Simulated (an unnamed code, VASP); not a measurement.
**Cross-check of GaAs between VASP and the unnamed code**

One calculation is typed for both programs; each brings its own data sets. How far apart do they land? The cell is taken from a series of runs on this material, whose earlier steps may have relaxed, scaled, displaced or heated it; both programs get it as it stands.

Method: plane waves, with VASP 6.6.1 beside it; PBEsol, in the unnamed code.

### 1. The starting structure

Symmetry: F-43m, No. 216, cubic system. Conventional cell: a = 5.653 Å, b = 5.653 Å, c = 5.653 Å, α = 90.00°, β = 90.00°, γ = 90.00°. Nearest to As lie 4 Ga at 2.45 Å. Nearest to Ga lie 4 As at 2.45 Å. Farther neighbours are not listed.

### 2. The unnamed code: relaxation of cell and atoms, PBEsol

The unnamed code runs on its PAW soft_1 files.

The relaxed volume is the usual yardstick between codes: in a stiff, nearly cubic crystal its relative difference is about their pressure difference at one cell divided by the bulk modulus.

Contents of input.yaml:

```yaml
crystal:
  lattice:
    - [0.0, 2.8265, 2.8265]
    - [2.8265, 0.0, 2.8265]
    - [2.8265, 2.8265, 0.0]
  atoms:
    - { symbol: As, position: [0.75, 0.75, 0.75] }
    - { symbol: Ga, position: [0.0, 0.0, 0.0] }
kpoints:
  mp_grid: { grid: [9, 9, 9] }
scf:
  occupations: { method: fermi_dirac, width: 0.02 }
hamiltonian:
  xc: pbesol
  pseudopotentials: { kind: paw, paw: { folder: soft_1 }, xc_functional: pbe }
basis:
  ecutwfc: 600
output:
  forces: true
  stress: true
relax:
  f_tol: 0.005
  max_steps: 70
  cell: { stress_tol: 0.02, p_target: 0 }
```

On the command line:

```console
$ dft run input.yaml --threads 8 --pin off --max-ram 18432MiB --backend cpu --events-out ev --progress --plain --runs-dir out
```

Numbers of over 12 decimals in the logs are rounded to 6 here.

The program printed:

```text
Engine: dft, aarch64-unknown-linux-gnu
Pseudopotentials: kind: paw
Pseudopotential: As, paw, valence charge 15, recommended cutoff 420 eV (normal), soft_1/As.paw
Pseudopotential: Ga, paw, valence charge 13, recommended cutoff 420 eV (normal), soft_1/Ga.paw
Functional definition: PBEsol
  exchange = pbesol_x
  correlation = pbesol_c
Crystal: 2 atoms, lattice volume = 45.162 Å³
Basis set: ecut = 600 eV, 1459 PW (Γ), exchange–correlation on 64×64×64 points (8 copies of the dense FFT grid, shifted against one another)
Bands: 18, of which v1, the nominal top of the filled ones, is band 14 counted from 1 (13 counted from 0)
Symmetry: 24 space group operations
Space group: F-43m (ITA 216), of the structure as read, at distance tolerance 3.6e-5 Å
k-points: 35 of 729 (time reversal used)
Non-local potential: As, projectors of the file, l = 0: 2, l = 1: 2, l = 2: 3, l = 3: 1
Non-local potential: Ga, projectors of the file, l = 0: 2, l = 1: 2, l = 2: 3, l = 3: 1
PAW form: soft (Blöchl's): semilocal exchange-correlation on the pseudo side does not see the compensation charge
PAW frozen core: As, regenerated for the run's functional, and the local potential with it (the file was generated under x = pbe(κ = 0.804, μ = 0.219515), c = pbe(β = 0.066725))
PAW frozen core: Ga, regenerated for the run's functional, and the local potential with it (the file was generated under x = pbe(κ = 0.804, μ = 0.219515), c = pbe(β = 0.066725))
PAW one-centre angular grid: As, 590 points (default); XC on 64 Gauss nodes
PAW one-centre angular grid: Ga, 590 points (default); XC on 64 Gauss nodes
Initial density: superposition of atomic densities (chi_scale 0.1, normalization cell, long waves kept (reshape's long-wave potential 0.00 eV rms))
Initial wavefunctions: pseudopotential atomic-orbital guess
Functional: x = pbesol(κ = 0.804, μ = 0.123457), c = pbesol(β = 0.046)
SCF iter   1: F=—  HF=-8556.982870 eV  |F-HF|=—  |Δ(HF+E_count)|=         —  Δρ=4.31e-2  dr2=4.66e-1  ethr=3.10e-3  ⟨swp⟩=5.9  Hψ=2916  notcnv=0
preconditioner: auto → none  [insulator: Δε(μ)=0.500 eV  Ē_g=15.666 eV  σ=0.020 eV  W_gap=1.00  n_scr=14 (ndim 8)  ℏωp=23.4 eV  f_vac=0.001  D(μ)=0.00/eV (n_scr^D=0)  ε∞_Penn≈3.2]
SCF iter   2: F=—  HF=-8556.888893 eV  |F-HF|=—  |Δ(HF+E_count)|=   9.40e-2  Δρ=1.85e-2  dr2=8.33e-2  ethr=1.67e-3  ⟨swp⟩=2.0  Hψ=1050  notcnv=0
SCF iter   3: F=—  HF=-8556.875362 eV  |F-HF|=—  |Δ(HF+E_count)|=   1.35e-2  Δρ=4.92e-3  dr2=6.54e-3  ethr=2.97e-4  ⟨swp⟩=2.0  Hψ=1086  notcnv=0
SCF iter   4: F=—  HF=-8556.869992 eV  |F-HF|=—  |Δ(HF+E_count)|=   5.37e-3  Δρ=8.82e-4  dr2=1.17e-4  ethr=2.34e-5  ⟨swp⟩=2.2  Hψ=1092  notcnv=0
SCF iter   5: F=—  HF=-8556.870045 eV  |F-HF|=—  |Δ(HF+E_count)|=   5.36e-5  Δρ=1.92e-4  dr2=1.30e-5  ethr=4.17e-7  ⟨swp⟩=2.0  Hψ=1108  notcnv=0
SCF iter   6: F=—  HF=-8556.870042 eV  |F-HF|=—  |Δ(HF+E_count)|=   3.11e-6  Δρ=5.21e-5  dr2=1.06e-6  ethr=4.66e-8  ⟨swp⟩=2.0  Hψ=1120  notcnv=0
SCF iter   7: F=—  HF=-8556.870042 eV  |F-HF|=—  |Δ(HF+E_count)|=   2.15e-7  Δρ=1.07e-5  dr2=2.55e-8  ethr=3.57e-10  ⟨swp⟩=4.9  Hψ=2287  notcnv=0
SCF iter   8: F=-8556.870042 eV  HF=-8556.870042 eV  |F-HF|=1.77e-9  |Δ(HF+E_count)|=   1.89e-8  Δρ=2.59e-6  dr2=1.80e-9  ethr=9.11e-11  ⟨swp⟩=3.9  Hψ=1814  notcnv=0
SCF 1 converged in 8 iterations: F = -8556.870042 eV  dr2 = 1.80e-9
  greatest PAW one-centre occupation: 0.999 electrons in one spin orbital (limit 2), on the As atom at site 0 (counted from 0), in its partial waves of l = 2
relax step   1: F+E_penalty+E_count = -8556.87004210 eV  Δ(F+E_penalty+E_count) = +0.000e0 eV  max|allowed force component| = 1.482e-18 eV/Å  Δτ_max = 0.0000 Å  P = +0.234 GPa  Ω = 45.162 Å³  (8 SCF iters, dr2 threshold 1.00e-7 eV, accepted)
[...]
relax step   2: F+E_penalty+E_count = -8556.87014712 eV  Δ(F+E_penalty+E_count) = -1.050e-4 eV  max|allowed force component| = 1.119e-17 eV/Å  Δτ_max = 0.0000 Å  P = +0.042 GPa  Ω = 45.286 Å³  energy of the carried Pulay correction = -1.557e-6 eV  (3 SCF iters, dr2 threshold 1.37e-7 eV, accepted)
[...]
relax step   3: F+E_penalty+E_count = -8556.87015046 eV  Δ(F+E_penalty+E_count) = -3.342e-6 eV  max|allowed force component| = 1.050e-17 eV/Å  Δτ_max = 0.0000 Å  P = +0.001 GPa  Ω = 45.313 Å³  energy of the carried Pulay correction = -1.896e-6 eV  (4 SCF iters, dr2 threshold 4.37e-9 eV, accepted)
[...]
relax step   4: F+E_penalty+E_count = -8556.87015282 eV  Δ(F+E_penalty+E_count) = -2.358e-6 eV  max|allowed force component| = 1.025e-17 eV/Å  Δτ_max = 0.0000 Å  P = +0.001 GPa  Ω = 45.313 Å³  stress off target by 5.60e-4 GPa  SCF on the basis re-selected at this cell (its energy is not comparable with the rows above)  (4 SCF iters)
basis re-selected at this cell: Δ(F+E_penalty+E_count) = -2.358e-6 eV, ΔP = +0.000 GPa vs the last step (what re-selecting the basis moved, of the pressure what is left beyond the Pulay correction that the steps carried, after the strain that the cell walked since its last selection, with what the two solves' SCF thresholds leave and, on support functions, any second-order correction that the steps lacked; it is no m [...]
SCF converged after 4 iterations
Free energy (F): -8556.870153 eV
Harris-Foulkes:  -8556.870153 eV  (|F-HF|=1.82e-12)
Internal energy: -8556.870153 eV  (E = F + TS)
E sigma→0 (E₀):  -8556.870153 eV
Entropy (-TS):   -0.000000 eV (-0.000 meV/atom)
Fermi energy:    7.974521 eV
--- Per-component energies (eV) ---
  E_band       = -324.519479
  E_kinetic    = 209.707535
  E_local      = -3664.753001  (includes V_loc(G=0)·N_el)
  E_nonlocal   = -483.774210
  E_hartree    = 2132.481223
  E_xc         = -132.869042
  E_vxc        = -129.862980  (∫ρ·V_xc dr)
  E_paw        = -3923.433231  (= ΣΔE_a)
  E_vpaw       = -520.799281  (= ΣTr[D̂ρ^β])
  E_aug_tail   = -0.000001  (compensation charges beyond the density's cutoff)
  E_ewald      = -2696.058835
  E_core_change = 1.829409  (= ΣΔE_core)
  E_smearing   = -0.000000  (= −TS)
  E_closure    = 0.000000  (closes the sum)
  Σ components = -8556.870153   (vs F -8556.870153, Δ=0.00e0)
--- Forces (eV/Å), atoms counted from 1 ---
  atom   1  As     0.00000000     0.00000000     0.00000000
  atom   2  Ga    -0.00000000    -0.00000000    -0.00000000
  max |Σ_I F_I| component: 1.65e-17 eV/Å
--- Stress (GPa, compression-positive) ---
        0.000560       0.000000       0.000000
        0.000000       0.000560       0.000000
        0.000000       0.000000       0.000560
  P = ⅓ Tr σ = 0.0006 GPa (0.006 kbar)
--- Relaxed structure (3 steps of the walk, 3 accepted, 1 SCFs on fresh bases) ---
  F+E_penalty+E_count = -8556.87015282 eV   max|allowed force component| = 1.025e-17 eV/Å   (the final SCF, on the basis selected at the relaxed cell)
  cell:  # Å, volume = 45.3135 Å³
    - [0, 2.829648, 2.829648]
    - [2.829648, 0, 2.829648]
    - [2.829648, 2.829648, 0]
  atoms:
    - { symbol: As, position: [0.750000, 0.750000, 0.750000] }
    - { symbol: Ga, position: [0, 0, 0] }
```

Elapsed: 2.7 s, on 8 threads of Arm Neoverse V2, shared host; peak memory 0.47 GiB.

The column dr2 measures how far the density is from self-consistency, as an energy; F and HF (Harris–Foulkes) agree once it is small.

### 3. VASP: relaxation of cell and atoms, PBEsol

The same cell, functional, mesh and smearing now go to VASP, with its own data sets.

Lines of VASP's logs that name or quote its potential files are left out.

Contents of INCAR:

```
SYSTEM = GaAs
PREC = Accurate
ENCUT = 500
EDIFF = 1E-07
NELM = 120
ISMEAR = -1
SIGMA = 0.02
LREAL = .FALSE.
ALGO = Normal
GGA = PS
NBANDS = 15
LORBIT = 11
LWAVE = .FALSE.
LCHARG = .FALSE.
ISIF = 3
IBRION = 2
NSW = 80
EDIFFG = -0.005
LASPH = .TRUE.
GGA_COMPAT = .FALSE.
NELMIN = 4
EFERMI = MIDGAP
```

Contents of POSCAR:

```
GaAs
1.0
    0.0000000000      2.8265000000      2.8265000000
    2.8265000000      0.0000000000      2.8265000000
    2.8265000000      2.8265000000      0.0000000000
As Ga
1 1
Direct
    0.7500000000      0.7500000000      0.7500000000
    0.0000000000      0.0000000000      0.0000000000
```

Contents of KPOINTS:

```
Automatic mesh
0
Gamma
9 9 9
0 0 0
```

PAW data sets: As and Ga_d (PBE family, release 64).

On the command line:

```console
$ mpirun -np 1 vasp_std
```

The program printed:

```text
[banner, memory and clock lines left out]
running    1 mpi-ranks, on    1 nodes
 distrk:  each k-point on    1 cores,    1 groups
 distr:  one band on    1 cores,    1 groups

 POSCAR found type information on POSCAR AsGa
 POSCAR found :  2 types and       2 ions
|                                                                             |
|               ----> ADVICE to this user running VASP <----                  |
|                                                                             |
|     You enforced a specific xc type in the INCAR file but a different       |
|     [... a line on the potential file left out ...]
|     I HOPE YOU KNOW WHAT YOU ARE DOING!                                     |
|                                                                             |

 LDA part: xc-table for (Slater+PW92), standard interpolation
 POSCAR, INCAR and KPOINTS ok, starting setup
 FFT: planning ... GRIDC
 FFT: planning ... GRID_SOFT
 FFT: planning ... GRID
 WAVECAR not read
 entering main loop
       N       E                     dE             d eps       ncg     rms          rms(c)
DAV:   1     0.801099032915E+02    0.80110E+02   -0.88834E+03  1066   0.161E+03
DAV:   2    -0.276014628362E+01   -0.82870E+02   -0.79468E+02  1120   0.310E+02
DAV:   3    -0.919317083837E+01   -0.64330E+01   -0.64061E+01  1309   0.699E+01
DAV:   4    -0.928819418288E+01   -0.95023E-01   -0.95005E-01  1156   0.936E+00
DAV:   5    -0.928967742093E+01   -0.14832E-02   -0.14832E-02  1421   0.108E+00    0.294E+00
DAV:   6    -0.912333934896E+01    0.16634E+00   -0.23785E-01  1624   0.981E+00    0.173E+00
DAV:   7    -0.909148230046E+01    0.31857E-01   -0.61207E-02  1571   0.217E+00    0.536E-01
DAV:   8    -0.908968216812E+01    0.18001E-02   -0.93881E-03  1358   0.117E+00    0.104E-01
DAV:   9    -0.908984578481E+01   -0.16362E-03   -0.70917E-04  1311   0.344E-01    0.427E-02
DAV:  10    -0.908987550960E+01   -0.29725E-04   -0.52162E-05  1595   0.738E-02    0.229E-02
DAV:  11    -0.908989587414E+01   -0.20365E-04   -0.24260E-05  1127   0.516E-02    0.238E-03
DAV:  12    -0.908989591530E+01   -0.41163E-07   -0.83740E-07  1386   0.144E-02
   1 F= -.90898959E+01 E0= -.90898959E+01  d E =-.908990E+01
 curvature:   0.00 expect dE= 0.000E+00 dE for cont linesearch  0.000E+00
 trial: gam= 0.00000 g(F)=  0.782E-47 g(S)=  0.745E-03 ort = 0.000E+00 (trialstep = 0.100E+01)
 search vector abs. value=  0.745E-03
 bond charge predicted
       N       E                     dE             d eps       ncg     rms          rms(c)
DAV:   1    -0.909840476564E+01   -0.85089E-02   -0.10310E-01  1309   0.602E+00    0.522E-01
DAV:   2    -0.909193649954E+01    0.64683E-02   -0.10562E-02  1302   0.223E+00    0.240E-01
DAV:   3    -0.909029841916E+01    0.16381E-02   -0.17891E-03  1323   0.805E-01    0.519E-02
DAV:   4    -0.909014897295E+01    0.14945E-03   -0.17678E-04  1238   0.181E-01    0.182E-02
DAV:   5    -0.909012576828E+01    0.23205E-04   -0.13219E-05  1332   0.488E-02    0.391E-03
DAV:   6    -0.909012547930E+01    0.28899E-06   -0.88321E-07  1326   0.127E-02    0.234E-03
DAV:   7    -0.909012553552E+01   -0.56220E-07   -0.16433E-07   882   0.742E-03
   2 F= -.90901255E+01 E0= -.90901255E+01  d E =-.229620E-03
 trial-energy change:   -0.000230  1 .order   -0.000235   -0.000745    0.000275
 step:   0.7240(harm=  0.7302)  dis= 0.00000  next Energy=    -9.090164 (dE=-0.268E-03)
 bond charge predicted
       N       E                     dE             d eps       ncg     rms          rms(c)
DAV:   1    -0.909079822477E+01   -0.67275E-03   -0.78006E-03  1316   0.163E+00    0.145E-01
DAV:   2    -0.909030327297E+01    0.49495E-03   -0.82094E-04  1302   0.640E-01    0.660E-02
DAV:   3    -0.909018068465E+01    0.12259E-03   -0.13017E-04  1344   0.217E-01    0.147E-02
DAV:   4    -0.909016963480E+01    0.11050E-04   -0.13086E-05  1174   0.477E-02    0.504E-03
DAV:   5    -0.909016808549E+01    0.15493E-05   -0.10217E-06  1346   0.136E-02    0.104E-03
DAV:   6    -0.909016807701E+01    0.84765E-08   -0.50966E-08   679   0.294E-03
   3 F= -.90901681E+01 E0= -.90901680E+01  d E =-.272162E-03
 curvature:  -0.36 expect dE=-0.281E-06 dE for cont linesearch -0.281E-06
 trial: gam=-0.03111 g(F)=  0.112E-45 g(S)=  0.770E-06 ort = 0.240E-04 (trialstep = 0.945E+00)
 search vector abs. value=  0.896E-09
 reached required accuracy - stopping structural energy minimisation
```

Hardware: 1 MPI rank of AMD EPYC 9R45 (Zen 5), shared host.

Parts of OUTCAR (step 3):

```text
ion  position               nearest neighbor table
   1  0.750  0.750  0.750-   2 2.45   2 2.45   2 2.45   2 2.45
   2  0.000  0.000  0.000-   1 2.45   1 2.45   1 2.45   1 2.45

  LATTYP: Found a face centered cubic cell.
 ALAT       =     5.6530000000

 Subroutine GETGRP returns: Found 24 space group operations
 (whereof 24 operations were pure point group operations)

The static configuration has the point symmetry T_d .

 Found     35 irreducible k-points:

   k-points           NKPTS =     35   k-points in BZ     NKDIM =     35   number of bands    NBANDS=     15

   dimension x,y,z NGX =    30 NGY =   30 NGZ =   30
   dimension x,y,z NGXF=    60 NGYF=   60 NGZF=   60

   ENCUT  =  500.0 eV  36.75 Ry    6.06 a.u.   7.29  7.29  7.29*2*pi/ulx,y,z

   NELECT =      18.0000    total number of electrons

 k-points in reciprocal lattice and weights: Automatic mesh
   0.00000000  0.00000000  0.00000000       0.001
   0.11111111  0.00000000  0.00000000       0.011
   0.22222222  0.00000000  0.00000000       0.011
   0.33333333  0.00000000  0.00000000       0.011
   0.44444444  0.00000000  0.00000000       0.011
   0.11111111  0.11111111  0.00000000       0.008
   0.22222222  0.11111111  0.00000000       0.033
   0.33333333  0.11111111  0.00000000       0.033
   0.44444444  0.11111111  0.00000000       0.033
[...]
-0.33333333  0.44444444  0.11111111       0.033
  -0.33333333  0.44444444  0.22222222       0.033

 average (electrostatic) potential at core
       1 -50.2555       2 -66.2668

 E-fermi :   3.9789

 k-point     1 :       0.0000    0.0000    0.0000
  band No.  band energies     occupation
    ...
      5     -10.9287      2.00000
      6      -8.9584      2.00000
      7       3.7584      1.99997
      8       3.7584      1.99997
      9       3.7584      1.99997
     10       4.1774      0.00010
     11       7.4474      0.00000
     12       7.4474      0.00000
     13       7.4474      0.00000
     14      11.1333      0.00000
    ...

 k-point     2 :       0.1111    0.0000    0.0000
  band No.  band energies     occupation
    ...
      5     -10.9289      2.00000
      6      -8.8139      2.00000
      7       2.0181      2.00000
      8       3.5659      2.00000
      9       3.5659      2.00000
     10       5.2264      0.00000
     11       7.7314      0.00000
     12       7.7314      0.00000
     13       7.7621      0.00000
     14      11.9259      0.00000
    ...

 k-point     3 :       0.2222    0.0000    0.0000
  band No.  band energies     occupation
    ...
      5     -10.9287      2.00000
      6      -8.4033      2.00000
      7       0.0586      2.00000
      8       3.1762      2.00000
      9       3.1762      2.00000
     10       5.2099      0.00000
     11       8.2262      0.00000
     12       8.2262      0.00000
     13       9.1691      0.00000
     14      12.6228      0.00000
    ...

  Total        0.0032618      0.0032618      0.0032618     -0.0000000      0.0000000     -0.0000000
  in kB        0.1151039      0.1151039      0.1151039     -0.0000000      0.0000000     -0.0000000
  external PRESSURE =       0.1151039 kB  Pullay stress =       0.0000000 kB

  energy-cutoff  :      500.00
  volume of cell :       45.40
      direct lattice vectors                 reciprocal lattice vectors
    -0.000000000  2.831508740  2.831508740    -0.176584304  0.176584304  0.176584304
     2.831508740  0.000000000  2.831508740     0.176584304 -0.176584304  0.176584304
     2.831508740  2.831508740  0.000000000     0.176584304  0.176584304 -0.176584304

 POSITION                                       TOTAL-FORCE (eV/Angst)
 -----------------------------------------------------------------------------------
      4.24726      4.24726      4.24726         0.000000      0.000000      0.000000
      0.00000      0.00000      0.00000        -0.000000     -0.000000     -0.000000
 -----------------------------------------------------------------------------------
    total drift:                                0.000000      0.000000     -0.000000

  FREE ENERGIE OF THE ION-ELECTRON SYSTEM (eV)
  ---------------------------------------------------
  free  energy   TOTEN  =        -9.0901680770 eV

  energy  without entropy=       -9.0901680155  energy(sigma->0) =       -9.09016805

 reached required accuracy - stopping structural energy minimisation

 total charge
# of ion       s       p       d       tot
------------------------------------------
    1        1.212   1.586   0.031   2.830
    2        0.883   0.798   9.993  11.675
--------------------------------------------------
tot          2.096   2.384  10.024  14.505

[... 3 further parts left out ...]
```

### 4. Side by side

Known differences besides the potentials themselves: the data sets hold 28 valence electrons in the unnamed code (on its PAW soft_1 files) and 18 in VASP; the cutoff is 600 eV in the unnamed code and 500 eV in VASP; the unnamed code makes its cores anew for this functional, VASP keeps those of its PBE data sets; the unnamed code adds a Pulay correction to the stress that steers its cell, VASP none. Total energies have different zeros and are not compared.

The two programs side by side:

```csv
quantity,unnamed code,VASP,difference
volume (Å³),45.31,45.40,-0.20 %
"edge a after relaxation, in the typed setting (Å)",4.002,4.004,-0.07 %
```

### 5. Outcome

| Item | Value |
| --- | --- |
| difference in volume (relaxation of cell and atoms, PBEsol) | -0.20 % |

What this shows: The difference in volume is -0.20 % (relaxation of cell and atoms, PBEsol), within the 1.2 % picked in this series as the mark of a large difference, as far as the stopping tolerances let one tell. The data sets hold unlike numbers of valence electrons (28 in the unnamed code and 18 in VASP), so part of the differences may come from the potentials. Such differences can come from data sets, numerical settings and the points named under the comparisons, not from the functional's error against experiment.

[Lines on the potential files, build, host, timing and source positions are cut from VASP's logs without a mark.]

[Logs are printed without paths, hosts, clocks, repeated set-up lines and the standing remarks that a program may print on its own settings, such as how far it seeks lower states.]

[Hosts, paths, dates, database ids (printed as entryN), source tags and the programs' standing remarks are cut or masked in the printed files.]

[VASP runs that did not converge can be left out without a line of their own.]
